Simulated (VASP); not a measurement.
# Ag10C in VASP: single point with RPBE

Aim: the single point of Ag10C with RPBE.

Program: VASP 6.6.1. These are calculated values, not measurements. Logs are shortened: lines on timing, memory, paths and dates and some standing lists are left out, and cuts for length are marked.

**1. The cell of the first run**

The cell holds a slab with vacuum, 11 atoms: a = 8.180 Å, b = 2.892 Å, c = 23.731 Å, α = 90.00°, β = 90.00°, γ = 90.00°.

**2. Single point, RPBE**

INCAR

```
  PREC = Accurate
  ENCUT = 520
  EDIFF = 1E-6
  ISMEAR = -1
  SIGMA = 0.05
  LREAL = F
  LASPH = T
  NELM = 60
  ALGO = Normal
  ISIF = 2
  LWAVE = F
  LCHARG = F
  LDIPOL = T
  IDIPOL = 3
  DIPOL = 0.5 0.5 0.496
  GGA = RP
  NBANDS = 68
  KPAR = 4
```

KPOINTS

```
Automatic mesh
0
Gamma
  8 20 1
```

POSCAR

```
Ag10C
1.0
    8.1800000000      0.0000000000      0.0000000000
    0.0000000000      2.8920667351      0.0000000000
    0.0000000000      0.0000000000     23.7314660411
Ag C
10 1
Direct
    0.0000000000      0.0000000000      0.3581742479
    0.5000000000      0.0000000000      0.3581742479
    0.2500000000      0.5000000000      0.4191074142
    0.7500000000      0.5000000000      0.4191074142
   -0.0048406400      0.0000000000      0.4828186577
    0.5048406400      0.0000000000      0.4828186577
    0.2500000000      0.5000000000      0.5436584037
    0.7500000000      0.5000000000      0.5505360707
   -0.0090830129      0.0000000000      0.6147833125
    0.5090830129      0.0000000000      0.6147833125
    0.2500000000      0.0000000000      0.6144085014
```

Potentials or basis: VASP PAW PBE potentials, release 64 (Ag, C).

Command:

```sh
> cat potpaw_PBE.64/Ag/POTCAR potpaw_PBE.64/C/POTCAR > POTCAR
> mpirun -np 4 vasp_std > vasp.out
```

OUTCAR:

```text
PREC = Accurate
   ENCUT = 520
   EDIFF = 1E-6
   ISMEAR = -1
   LREAL = F
   LASPH = T
   NELM = 60
   ISIF = 2
   GGA = RP

 ion  position               nearest neighbor table
   1  0.000  0.000  0.358-   3 2.89   4 2.89   3 2.89   4 2.89   5 2.96
   2  0.500  0.000  0.358-   3 2.89   4 2.89   3 2.89   4 2.89   6 2.96
   3  0.250  0.500  0.419-   1 2.89   2 2.89   1 2.89   2 2.89   5 2.95   6 2.95   5 2.95   6 2.95
                             7 2.96
   4  0.750  0.500  0.419-   1 2.89   2 2.89   1 2.89   2 2.89   5 2.90   6 2.90   5 2.90   6 2.90
                             8 3.12
   5  0.995  0.000  0.483-   4 2.90   4 2.90   7 2.92   7 2.92   8 2.95   8 2.95   3 2.95   3 2.95
                             1 2.96   9 3.13
   6  0.505  0.000  0.483-   4 2.90   4 2.90   7 2.92   7 2.92   8 2.95   8 2.95   3 2.95   3 2.95
                             2 2.96  10 3.13
   7  0.250  0.500  0.544-  11 2.22  11 2.22   5 2.92   5 2.92   6 2.92   6 2.92   3 2.96   9 3.07
                             9 3.07  10 3.07  10 3.07
   8  0.750  0.500  0.551-   9 2.88  10 2.88   9 2.88  10 2.88   5 2.95   6 2.95   5 2.95   6 2.95
                             4 3.12
   9  0.991  0.000  0.615-  11 2.12   8 2.88   8 2.88   7 3.07   7 3.07   5 3.13
  10  0.509  0.000  0.615-  11 2.12   8 2.88   8 2.88   7 3.07   7 3.07   6 3.13
  11  0.250  0.000  0.614-   9 2.12  10 2.12   7 2.22   7 2.22

  LATTYP: Found a simple orthorhombic cell.
 ALAT       =     2.8920667351
 B/A-ratio  =     2.8284271247
 C/A-ratio  =     8.2057117677

  Lattice vectors:

 A1 = (   0.0000000000,  -2.8920667351,   0.0000000000)
 A2 = (   8.1800000000,   0.0000000000,   0.0000000000)
 A3 = (   0.0000000000,   0.0000000000,  23.7314660411)

Analysis of symmetry for initial positions (statically):
=====================================================================
 Subroutine PRICEL returns:
 Original cell was already a primitive cell.

 Routine SETGRP: Setting up the symmetry group for a
 simple orthorhombic supercell.

 Subroutine GETGRP returns: Found  4 space group operations
 (whereof  2 operations were pure point group operations)
 out of a pool of  8 trial point group operations.

The static configuration has the point symmetry C_1h.
 The point group associated with its full space group is C_2v.

Analysis of symmetry for dynamics (positions and initial velocities):
=====================================================================
 Subroutine PRICEL returns:
 Original cell was already a primitive cell.

 Routine SETGRP: Setting up the symmetry group for a
 simple orthorhombic supercell.

 Subroutine GETGRP returns: Found  4 space group operations
 (whereof  2 operations were pure point group operations)
 out of a pool of  8 trial point group operations.

The dynamic configuration has the point symmetry C_1h.
 The point group associated with its full space group is C_2v.

 Subroutine INISYM returns: Found  4 space group operations
 (whereof  2 operations are pure point group operations),
 and found     1 'primitive' translations

----------------------------------------------------------------------------------------

                                     Primitive cell

  volume of cell :     561.4178

  direct lattice vectors                    reciprocal lattice vectors
     8.180000000  0.000000000  0.000000000     0.122249389  0.000000000  0.000000000
     0.000000000  2.892066735  0.000000000     0.000000000  0.345773487  0.000000000
     0.000000000  0.000000000 23.731466041     0.000000000  0.000000000  0.042138147

  length of vectors
     8.180000000  2.892066735 23.731466041     0.122249389  0.345773487  0.042138147

  position of ions in fractional coordinates (direct lattice)
     0.000000000  0.000000000  0.358174248
     0.500000000  0.000000000  0.358174248
     0.250000000  0.500000000  0.419107414
     0.750000000  0.500000000  0.419107414
     0.995159360  0.000000000  0.482818658
     0.504840640  0.000000000  0.482818658
     0.250000000  0.500000000  0.543658404
     0.750000000  0.500000000  0.550536071
     0.990916987  0.000000000  0.614783313
     0.509083013  0.000000000  0.614783313
     0.250000000  0.000000000  0.614408501

  ion indices of the primitive-cell ions
   primitive index   ion index
                 1           1
                 2           2
                 3           3
                 4           4
                 5           5
                 6           6
                 7           7
                 8           8
                 9           9
                10          10
                11          11

----------------------------------------------------------------------------------------

 KPOINTS: Automatic mesh

Automatic generation of k-mesh.
 Grid dimensions read from file:
 generate k-points for:    8   20    1

 Generating k-lattice:

  Cartesian coordinates                     Fractional coordinates (reciprocal lattice)
     0.015281174  0.000000000  0.000000000     0.125000000  0.000000000  0.000000000
     0.000000000  0.017288674  0.000000000     0.000000000  0.050000000  0.000000000
     0.000000000  0.000000000  0.042138147     0.000000000  0.000000000  1.000000000

  Length of vectors
     0.015281174  0.017288674  0.042138147

  Shift w.r.t. Gamma in fractional coordinates (k-lattice)
     0.000000000  0.000000000  0.000000000

 Subroutine IBZKPT returns following result:
 ===========================================

 Found     55 irreducible k-points:

 Following reciprocal coordinates:
            Coordinates               Weight
  0.000000  0.000000  0.000000      1.000000
  0.125000  0.000000  0.000000      2.000000
  0.250000  0.000000  0.000000      2.000000
  0.375000  0.000000  0.000000      2.000000
  0.500000  0.000000  0.000000      1.000000
  0.000000  0.050000  0.000000      2.000000
[... 16 lines left out ...]
  0.250000  0.200000  0.000000      4.000000
  0.375000  0.200000  0.000000      4.000000
 [... further k-points ...]
   k-points           NKPTS =     55   k-points in BZ     NKDIM =     55   number of bands    NBANDS=     68
   number of dos      NEDOS =    301   number of ions     NIONS =     11
   total plane-waves  NPLWV = 276480
   dimension x,y,z NGX =    64 NGY =   24 NGZ =  180
   dimension x,y,z NGXF=   128 NGYF=   48 NGZF=  360
   ions per type =              10   1
   NGX,Y,Z   is equivalent  to a cutoff of  13.01, 13.80, 12.61 a.u.
   NGXF,Y,Z  is equivalent  to a cutoff of  26.01, 27.59, 25.22 a.u.
 SYSTEM =  unknown system
   PREC   = accura    normal or accurate (medium, high low for compatibility)
   ISTART =      0    job   : 0-new  1-cont  2-samecut
   ICHARG =      2    charge: 1-file 2-atom 10-const
   ISPIN  =      1    spin polarized calculation?
   LNONCOLLINEAR =      F non collinear calculations
   LSORBIT =      F    spin-orbit coupling
   LASPH  =      T    aspherical Exc in radial PAW
   ENCUT  =  520.0 eV  38.22 Ry    6.18 a.u.  15.21  5.38 44.12*2*pi/ulx,y,z
   NELM   =     60;   NELMIN=  2; NELMDL= -5     # of ELM steps
   EDIFF  = 0.1E-05   stopping-criterion for ELM
   LREAL  =      F    real-space projection
   EDIFFG = 0.1E-04   stopping-criterion for IOM
   NSW    =      0    number of steps for IOM
   IBRION =     -1    ionic relax: 0-MD 1-quasi-New 2-CG
   NFREE  =      0    steps in history (QN), initial steepest desc. (CG)
   ISIF   =      2    stress and relaxation
   ISYM   =      2    0-nonsym 1-usesym 2-fastsym
   POTIM  = 0.5000    time-step for ionic-motion
   TEBEG  =    0.0;   TEEND  =   0.0 temperature during run
   PSTRESS=    0.0 pullay stress
   NELECT =     114.0000    total number of electrons
   NUPDOWN=      -1.0000    fix difference up-down
   EMIN   =  10.00;   EMAX   =-10.00  energy-range for DOS
   EFERMI =   0.00;   METHOD = LEGACY
   ISMEAR =    -1;   SIGMA  =   0.05  broadening in eV -4-tet -1-fermi 0-gaus
   EFERMI_NEDOS =   21; number of points for ismear=-14 and -15
   IALGO  =     38    algorithm
   IMIX   =      4    mixing-type and parameters
     AMIX     =   0.40;   BMIX     =  1.00
     AMIX_MAG =   1.60;   BMIX_MAG =  1.00
  volume/ion in A,a.u.               =      51.04       344.42
  Fermi-wavevector in a.u.,A,eV,Ry     =   0.962235  1.818360 12.597577  0.925896
  Thomas-Fermi vector in A             =   2.091676
   LORBIT       =      0    0 simple, 1 ext, 2 COOP (PROOUT), +10 PAW based schemes
   GGA     = RP    functional components
   LHFCALC =     F    Hartree Fock is set to
   AEXX    =    0.0000 exact exchange contribution
   IVDW    =     0    specifies the selected vdW correction
   LEPSILON=     F    determine dielectric tensor
   LRPA    =     F    only Hartree local field effects (RPA)
 non-spin polarized calculation
  energy-cutoff  :      520.00
  volume of cell :      561.42
 maximum number of plane-waves:     15194
 NGX is ok and might be reduce to    64
   NGX = 31   NGY = 11   NGZ = 89

 dipolmoment           0.000000      0.000000     -0.380393 electrons x Angstroem

 number of electron     113.9999981 magnetization

 dipolmoment           0.000000      0.000000      0.075684 electrons x Angstroem

 Free energy of the ion-electron system (eV)
  ---------------------------------------------------
  ext. energy  EPLUGINS =         0.00000000
  ---------------------------------------------------
  free energy    TOTEN  =       -24.43041168 eV

  energy without entropy =      -24.39404758  energy(sigma->0) =      -24.41222963

 E-fermi :  -0.3078     XC(G=0):  -4.6541

 val. band max:       -0.3102177572   @ k =   0.2500   0.3500   0.0000
 cond. band min:      -0.3026723771   @ k =   0.0000   0.5000   0.0000
 fundamental gap:      0.0075453801
 Fermi energy:        -0.3077867576

 k-point     1 :       0.0000    0.0000    0.0000
  band No.  band energies     occupation
      1     -11.5472      2.00000
      2      -7.0622      2.00000
      3      -6.6219      2.00000
      4      -6.4979      2.00000
      5      -6.3095      2.00000
      6      -6.1590      2.00000
[... 60 lines left out ...]
     67       3.5687      0.00000
     68       4.1834      0.00000

 k-point     2 :       0.1250    0.0000    0.0000
  band No.  band energies     occupation
      1     -11.5459      2.00000
      2      -7.0338      2.00000
      3      -6.6173      2.00000
      4      -6.5040      2.00000
      5      -6.3022      2.00000
      6      -6.1783      2.00000
[... 60 lines left out ...]
     67       3.6411      0.00000
     68       4.2234      0.00000

 k-point     3 :       0.2500    0.0000    0.0000
  band No.  band energies     occupation
      1     -11.5427      2.00000
      2      -6.9513      2.00000
      3      -6.6068      2.00000
      4      -6.5211      2.00000
      5      -6.3095      2.00000
      6      -6.2263      2.00000
[... 1480 lines left out ...]
     67       4.5149      0.00000
     68       4.9199      0.00000

 k-point    24 :       0.3750    0.2000    0.0000
  band No.  band energies     occupation
      1     -11.2250      2.00000
      2      -6.4002      2.00000
      3      -6.2571      2.00000
      4      -6.1363      2.00000
      5      -5.9884      2.00000
      6      -5.8688      2.00000
[... 60 lines left out ...]
     67       4.3889      0.00000
     68       4.6673      0.00000

 [... further k-points ...]

------------------------ aborting loop because EDIFF is reached ----------------------------------------

 vacuum level on the upper side and lower side of the slab       (xc-potential included)         0.161        -0.393

  FORCE on cell =-STRESS in cart. coord.  units (eV):
  Direction    XX          YY          ZZ          XY          YZ          ZX
  --------------------------------------------------------------------------------------
  -------------------------------------------------------------------------------------
  Total        1.4217478      3.9209556      2.8366023      0.0000000      0.0000000      0.0000000
  in kB        4.0573920     11.1896455      8.0951118      0.0000000      0.0000000      0.0000000
  external PRESSURE =       7.7807164 kB  Pullay stress =       0.0000000 kB

 VOLUME and BASIS-vectors are now :
 -----------------------------------------------------------------------------
  energy-cutoff  :      520.00
  volume of cell :      561.42
      direct lattice vectors                 reciprocal lattice vectors
     8.180000000  0.000000000  0.000000000     0.122249389  0.000000000  0.000000000
     0.000000000  2.892066735  0.000000000     0.000000000  0.345773487  0.000000000
     0.000000000  0.000000000 23.731466041     0.000000000  0.000000000  0.042138147

 POSITION                                       TOTAL-FORCE (eV/Angst)
 -----------------------------------------------------------------------------------
      0.00000      0.00000      8.50000        -0.006438      0.000000     -0.138705
      4.09000      0.00000      8.50000         0.006438      0.000000     -0.138705
      2.04500      1.44603      9.94603         0.000000      0.000000     -0.100225
      6.13500      1.44603      9.94603         0.000000      0.000000     -0.145678
      8.14040      0.00000     11.45799         0.006805      0.000000      0.000362
      4.12960      0.00000     11.45799        -0.006805      0.000000      0.000362
      2.04500      1.44603     12.90181         0.000000      0.000000     -0.052868
      6.13500      1.44603     13.06503         0.000000      0.000000     -0.006486
      8.10570      0.00000     14.58971        -0.108410      0.000000      0.198851
      4.16430      0.00000     14.58971         0.108410      0.000000      0.198851
      2.04500      0.00000     14.58081         0.000000      0.000000      0.184242
 -----------------------------------------------------------------------------------
    total drift:                                0.000000      0.000000      0.000644

  FREE ENERGIE OF THE ION-ELECTRON SYSTEM (eV)
  ---------------------------------------------------
  free  energy   TOTEN  =       -24.4304116773 eV

  energy  without entropy=      -24.3940475844  energy(sigma->0) =      -24.41222963

 vacuum level on the upper side and lower side of the slab         4.298         3.735
```

Wall time 9.4 min (4 MPI ranks of AMD EPYC 9R45 (Zen 5), shared host); peak memory 1.6 GiB.

Results:

```
Free energy            : -24.4304 eV
Largest force          : 0.226 eV/Å
Band gap on the k mesh : zero (bands 57 and 58 overlap by 1.68 eV)
```

Forces on the atoms (eV/Å):
```
Ag  -0.006  0.000 -0.139
Ag   0.006  0.000 -0.139
Ag   0.000  0.000 -0.100
Ag   0.000  0.000 -0.146
Ag   0.007  0.000  0.000
Ag  -0.007  0.000  0.000
Ag   0.000  0.000 -0.053
Ag   0.000  0.000 -0.006
Ag  -0.108  0.000  0.199
Ag   0.108  0.000  0.199
C    0.000  0.000  0.184
```

Caveat: the PAW data sets were made with another functional, which shifts forces and pressure a little.
